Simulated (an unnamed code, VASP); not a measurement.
# Ga2O3 (partly crystallised Ga2O3) in two plane-wave programs, part 2 of 2

One calculation is typed for both programs; each brings its own data sets. How far apart do they land? Of the first pair: The structure shown is the start of the unnamed-code relaxation below; VASP solves that cell, so the two are compared at the walk's first step.

VASP 6.6.1 and the unnamed code.

So far. Step 3 (VASP: single point, PBE, start cell, pair 1): The run ends at a pressure of -5.86 GPa, with forces up to 1.3 eV/Å.

## 4. Side by side

Known differences besides the potentials themselves: fixed occupations in the unnamed code, narrow Gaussian smearing in VASP; the cutoff is 420 eV in the unnamed code and 520 eV in VASP (PREC = Accurate, projectors in real space). Total energies have different zeros and are not compared.

Forces on 9 of the 95 atoms, those with the largest forces and the largest differences (eV/Å; atoms numbered as in POSCAR):

```
atom        unnamed x, y, z           VASP x, y, z
 Ga4   0.885, 0.698, -0.140   0.857, 0.683, -0.148
Ga10  -0.409, 0.986, -0.589  -0.386, 0.982, -0.597
Ga11    0.248, 0.598, 0.711    0.252, 0.575, 0.679
Ga20  -1.003, -0.705, 0.509  -0.969, -0.675, 0.492
Ga25   -0.360, 0.731, 0.382   -0.340, 0.722, 0.375
Ga35    0.513, 0.664, 0.381    0.507, 0.651, 0.371
 O56  0.368, -0.241, -0.432  0.331, -0.212, -0.426
 O70  -0.485, 0.791, -0.113  -0.464, 0.796, -0.119
 O83  -0.221, -0.271, 0.521  -0.208, -0.259, 0.464
```

The forces differ by 16 meV/Å r.m.s., which is 4.6 % of the r.m.s. force of 0.338 eV/Å (both taken over all components).

## 5. The unnamed code: relaxation, PBE

This run makes the geometry at which the two programs are then compared. The cell compared in this pair holds 1094.40 Å³, against 1023.29 Å³ for the pair before.

The structure compared here is the end of the unnamed-code relaxation.

This is the run of step 2 again, met here at its other cell.

## 6. VASP: single point, PBE, relaxed cell, pair 2

The same cell, functional and mesh now go to VASP, with its own data sets.

Contents of INCAR:

```
SYSTEM = Ga2O3
PREC = Accurate
ENCUT = 600
EDIFF = 1E-06
NELM = 120
ISMEAR = 0
SIGMA = 0.01
LREAL = Auto
ALGO = Normal
GGA = PE
NBANDS = 488
LORBIT = 11
LWAVE = .FALSE.
LCHARG = .FALSE.
ISIF = 2
LASPH = .TRUE.
GGA_COMPAT = .FALSE.
EFERMI = MIDGAP
NCORE = 2
```

Contents of POSCAR:

```
Ga2O3
1.0
   10.4732150000      0.1540390000      0.1142120000
    0.1540390000     10.0520350000      0.2370650000
    0.1142120000      0.2370650000     10.4044830000
Ga O
38 57
Direct
    0.2700000000      0.8883000000      0.3652500000
    0.0820800000      0.3412900000      0.8979700000
    0.7673300000      0.5756500000      0.5055300000
    0.4101300000      0.6290100000      0.2219900000
    0.8444200000      0.6228700000      0.8133300000
    0.3115400000      0.2635200000      0.6320500000
    0.8513700000      0.7761800000      0.3272000000
    0.6161000000      0.3689500000      0.2212300000
    0.6979800000      0.6478100000      0.0930600000
    0.1273900000      0.6184000000      0.8362500000
    0.4977600000      0.9389600000      0.1745600000
    0.2402800000      0.0475500000      0.8481000000
    0.0961400000      0.1178100000      0.5297200000
    0.5657000000      0.2170000000      0.9451900000
    0.5909000000      0.7092100000      0.7329700000
    0.8743700000      0.3206300000      0.3648600000
    0.8184200000      0.1382200000      0.7871700000
    0.4439800000      0.5308000000      0.5107400000
    0.0264900000      0.4132900000      0.6087800000
    0.6225400000      0.3139300000      0.6234800000
    0.1748100000      0.8169100000      0.0900000000
    0.8357400000      0.3552800000      0.0502500000
    0.3824600000      0.7521700000      0.9123100000
    0.9635600000      0.0748300000      0.0109500000
    0.7031800000      0.9146500000      0.9475800000
    0.0094400000      0.9012700000      0.7188200000
    0.0061800000      0.5756100000      0.1277100000
    0.7879800000      0.0445300000      0.5050800000
    0.4407800000      0.1266400000      0.4001000000
    0.0902800000      0.1207200000      0.2425100000
[... 59 atom lines left out ...]
    0.6030600000      0.9953100000      0.3062400000
    0.0784800000      0.9785100000      0.1199100000
    0.2839300000      0.9076300000      0.9625700000
    0.5952500000      0.8131800000      0.0638300000
    0.4805900000      0.2663600000      0.2726100000
    0.0043200000      0.4151700000      0.0457400000
```

Contents of KPOINTS:

```
Automatic mesh
0
Gamma
1 1 1
0 0 0
```

PAW data sets: Ga_d and O (PBE family, release 64).

The run is started by

```
mpirun -np 8 vasp_gam
```

Numbers of over 12 decimals in the logs are rounded to 6 here.

Output:

```text
[... set-up lines as in an earlier step ...]
 entering main loop
       N       E                     dE             d eps       ncg     rms          rms(c)
DAV:   1     0.260985798296E+05    0.26099E+05   -0.31531E+05  1008   0.389E+03
DAV:   2     0.635248286144E+04   -0.19746E+05   -0.18682E+05   976   0.117E+03
DAV:   3     0.407152869777E+03   -0.59453E+04   -0.56102E+04  1200   0.421E+02
DAV:   4    -0.538436682112E+03   -0.94559E+03   -0.91910E+03  1072   0.168E+02
[...]
DAV:  20    -0.555949689093E+03    0.14671E-05   -0.67883E-06  1088   0.380E-02    0.343E-03
DAV:  21    -0.555949689622E+03   -0.52930E-06   -0.15018E-05  1088   0.150E-02    0.256E-03
DAV:  22    -0.555949689567E+03    0.54817E-07   -0.19048E-06   632   0.657E-03
   1 F= -.55594969E+03 E0= -.55594969E+03  d E =0.000000E+00
```

OUTCAR, selected parts (step 6):

```text
  FREE ENERGIE OF THE ION-ELECTRON SYSTEM (eV)
  ---------------------------------------------------
  free  energy   TOTEN  =      -555.9496895672 eV

  energy  without entropy=     -555.9496895672  energy(sigma->0) =     -555.94968957

[... 1 part as in an earlier step ...]

[... 1 further part left out ...]
[key lines of the parts left out:]
E-fermi :   3.9655
```

The run ends at a pressure of 0.36 GPa, with forces up to 0.059 eV/Å.

## 7. Comparison

What differs besides the data sets and the points named for the pairs above, as far as they apply: the cutoff is 420 eV in the unnamed code and 600 eV in VASP (PREC = Accurate, projectors in real space). Total energies have different zeros and are not compared.

The two programs side by side:

```
              quantity  unnamed  VASP  difference
        pressure (GPa)    0.00   0.36       -0.36
gap on the k mesh (eV)   1.619  1.592      +0.027
```

The largest component of a force difference here is 52 meV/Å. A gap on the mesh is an upper bound, since the band edges may lie between its points.

## 8. Results

- r.m.s. force difference (single point, PBE, start cell, pair 1): 4.6 % of the r.m.s. force
- r.m.s. force difference (single point, PBE, relaxed cell, pair 2): 16 meV/Å

**Reading.** The r.m.s. force difference is 4.6 % of the r.m.s. force (single point, PBE, start cell, pair 1), beyond the 3 % picked in this series as the mark of a large difference. What causes the difference of the single point, PBE, start cell, pair 1 pair stays open here. What causes the difference of the single point, PBE, relaxed cell, pair 2 pair stays open here. Such differences can come from data sets, numerical settings and the points named under the comparisons, not from the functional's error against experiment.

[Lines on the potential files, build, host, timing and source positions are cut from VASP's logs without a mark.]

[Logs are printed without paths, hosts, clocks, repeated set-up lines and the standing remarks that a program may print on its own settings, such as how far it seeks lower states.]

[Hosts, paths, dates, database ids (printed as entryN), source tags and the programs' standing remarks are cut or masked in the printed files.]

[VASP runs that did not converge can be left out without a line of their own.]
